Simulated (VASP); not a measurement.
Level of theory: rev-vdW-DF2, VASP's PBE PAW potentials (set 64) (plane waves; VASP).

The input files of a VASP run:

File POSCAR:
```
CdI2
1.0
  2.1345608763  -3.6971681835   0.0000000000
  2.1345608763   3.6971681835   0.0000000000
  0.0000000000   0.0000000000   6.9114092328
Cd I
1 2
Cart
  2.1345608763   3.6971681835   0.0000000000
  2.1345608763   1.2323918593   1.7326873490
  2.1345608763  -1.2323918593   5.1787218838
```

### INCAR
```
# general
SYSTEM   = CdI2
PREC     = Accurate
ENCUT    = 520   # plane-wave cut-off (eV)
LREAL    = .FALSE.   # projection in real space or not
LASPH    = .TRUE.   # aspherical one-centre terms

# electronic loop
EDIFF    = 1E-6   # SCF stop (eV)
NELM     = 100   # most electronic steps
ALGO     = Normal
LMAXMIX  = 4

# smearing
ISMEAR   = 0
SIGMA    = 0.05   # width (eV)

# functional
GGA      = MK
LUSE_VDW = .TRUE.
AGGAC    = 0.0
PARAM1   = 0.1234568
PARAM2   = 0.7114
ZAB_VDW  = -1.8867

# ions
IBRION   = 2   # conjugate gradients
NSW      = 60   # most ionic steps
ISIF     = 3   # ions, shape and volume
EDIFFG   = -0.02   # ionic stop

# output
LWAVE    = .FALSE.
LCHARG   = .FALSE.
```

### KPOINTS
```
Automatic mesh
0
Gamma
6 6 3
0 0 0
```

POTCAR, in this order: Cd I (PBE.64 set). Program: vasp_std.

The resulting files:

File OUTCAR:
```
 ion  position               nearest neighbor table
   1  0.000  0.000  0.000-   2 3.01   3 3.01   3 3.01   2 3.01   3 3.01   2 3.01
   2  0.333  0.667  0.251-   1 3.01   1 3.01   1 3.01
   3  0.667  0.333  0.749-   1 3.01   1 3.01   1 3.01
  LATTYP: Found a hexagonal cell.
 ALAT       =     4.2691220071
 C/A-ratio  =     1.6189298927
 Subroutine PRICEL returns:
 Original cell was already a primitive cell.
 Subroutine GETGRP returns: Found 12 space group operations
The static configuration has the point symmetry D_3d.
The dynamic configuration has the point symmetry D_3d.
 Subroutine INISYM returns: Found 12 space group operations
 Subroutine IBZKPT returns following result:
 Found     17 irreducible k-points:

 Following reciprocal coordinates:
            Coordinates               Weight
  0.000000  0.000000  0.000000      1.000000
  0.166667  0.000000  0.000000      6.000000
  0.333333  0.000000  0.000000      6.000000
  0.500000  0.000000  0.000000      3.000000
  0.166667  0.166667  0.000000      6.000000
  0.333333  0.166667  0.000000     12.000000
  0.333333  0.333333  0.000000      2.000000
  0.000000  0.000000  0.333333      2.000000
  0.166667  0.000000  0.333333      6.000000
  0.000000  0.166667  0.333333      6.000000
  0.333333  0.000000  0.333333      6.000000
  0.000000  0.333333  0.333333      6.000000
  0.500000  0.000000  0.333333      6.000000
  0.166667  0.166667  0.333333     12.000000
  0.333333  0.166667  0.333333     12.000000
 -0.166667  0.500000  0.333333     12.000000
  0.333333  0.333333  0.333333      4.000000
   k-points           NKPTS =     17   k-points in BZ     NKDIM =     17   number of bands    NBANDS=     17
   number of dos      NEDOS =    301   number of ions     NIONS =      3
   total plane-waves  NPLWV =  55296
   dimension x,y,z NGX =    32 NGY =   32 NGZ =   54
   dimension x,y,z NGXF=    64 NGYF=   64 NGZF=  108
...
```

**OSZICAR**
```
       N       E                     dE             d eps       ncg     rms          rms(c)
DAV:   1     0.169351882594E+03    0.16935E+03   -0.11498E+04   578   0.130E+03
DAV:   2     0.984494026009E+01   -0.15951E+03   -0.15684E+03   691   0.277E+02
DAV:   3     0.555199956777E+00   -0.92897E+01   -0.92723E+01   696   0.679E+01
DAV:   4     0.418597295706E+00   -0.13660E+00   -0.13659E+00   880   0.757E+00
DAV:   5     0.417687919786E+00   -0.90938E-03   -0.90936E-03   745   0.556E-01    0.617E+00
DAV:   6     0.746322270930E+00    0.32863E+00   -0.76042E-01   602   0.906E+00    0.518E+00
DAV:   7     0.770286326011E+00    0.23964E-01   -0.22075E-01   664   0.304E+00    0.219E+00
DAV:   8     0.770536326185E+00    0.25000E-03   -0.26785E-02   630   0.196E+00    0.363E-01
DAV:   9     0.770660238396E+00    0.12391E-03   -0.30872E-03   708   0.639E-01    0.119E-01
DAV:  10     0.770632066751E+00   -0.28172E-04   -0.33399E-04   647   0.196E-01    0.360E-02
DAV:  11     0.770619817588E+00   -0.12249E-04   -0.28802E-05   672   0.481E-02    0.159E-02
DAV:  12     0.770619649050E+00   -0.16854E-06   -0.19012E-06   598   0.115E-02
   1 F= 0.77061965E+00 E0= 0.77061965E+00  d E =0.770620E+00
```

OUTCAR:
```
------------------------ aborting loop because EDIFF is reached ----------------------------------------
  FORCE on cell =-STRESS in cart. coord.  units (eV):
  Direction    XX          YY          ZZ          XY          YZ          ZX
  --------------------------------------------------------------------------------------
  Total       -0.0160668     -0.0160668     -0.0568352     -0.0000000     -0.0000000      0.0000000
  in kB       -0.2359755     -0.2359755     -0.8347449     -0.0000000     -0.0000000      0.0000000
  external PRESSURE =      -0.4355653 kB  Pullay stress =       0.0000000 kB
  volume of cell :      109.09
      direct lattice vectors                 reciprocal lattice vectors
     2.134560876 -3.697168184  0.000000000     0.234240216 -0.135238641  0.000000000
     2.134560876  3.697168184  0.000000000     0.234240216  0.135238641  0.000000000
     0.000000000  0.000000000  6.911409233     0.000000000  0.000000000  0.144688292
  FREE ENERGIE OF THE ION-ELECTRON SYSTEM (eV)
  ---------------------------------------------------
  free  energy   TOTEN  =         0.7706196491 eV

  energy  without entropy=        0.7706196491  energy(sigma->0) =        0.77061965

 reached required accuracy - stopping structural energy minimisation
```
(Selected blocks of OUTCAR.)

### OUTCAR
```
 val. band max:        1.7219436482   @ k =   0.1667   0.0000   0.0000

 cond. band min:       3.9944462851   @ k =   0.5000   0.0000   0.3333


 Fermi energy:         1.9897046433

 k-point     1 :       0.0000    0.0000    0.0000
  band No.  band energies     occupation
      1     -10.3125      2.00000
      2      -9.6470      2.00000
      3      -5.8429      2.00000
      4      -5.8429      2.00000
      5      -5.7357      2.00000
      6      -5.6619      2.00000
      7      -5.6619      2.00000
      8      -1.9580      2.00000
      9       1.4697      2.00000
     10       1.4697      2.00000
     11       1.5955      2.00000
     12       1.5955      2.00000
     13       1.6182      2.00000
     14       4.0027      0.00000
     15       6.1733      0.00000
     16       8.0376      0.00000
     17       8.0376      0.00000

 k-point     2 :       0.1667    0.0000    0.0000
  band No.  band energies     occupation
      1     -10.1856      2.00000
      2      -9.6284      2.00000
      3      -5.8251      2.00000
      4      -5.7858      2.00000
      5      -5.7094      2.00000
      6      -5.6659      2.00000
      7      -5.6575      2.00000
      8      -1.8299      2.00000
      9       0.3165      2.00000
     10       0.9038      2.00000
     11       1.0247      2.00000
     12       1.6464      2.00000
     13       1.7219      2.00000
     14       4.8251      0.00000
     15       6.8133      0.00000
     16       7.5009      0.00000
     17       8.3156      0.00000

 k-point     3 :       0.3333    0.0000    0.0000
  band No.  band energies     occupation
      1      -9.8937      2.00000
      2      -9.6041      2.00000
      3      -5.8071      2.00000
      4      -5.7392      2.00000
      5      -5.6630      2.00000
      6      -5.6284      2.00000
      7      -5.5892      2.00000
      8      -1.7721      2.00000
      9      -0.6863      2.00000
     10      -0.1054      2.00000
     11       0.5040      2.00000
...
```

Unless said otherwise, spin-orbit coupling is left out, though it shifts the bands of the heavy elements here.

The compound is CdI2 in the 1T layered structure. It was relaxed first. The start is the result of an earlier pass.
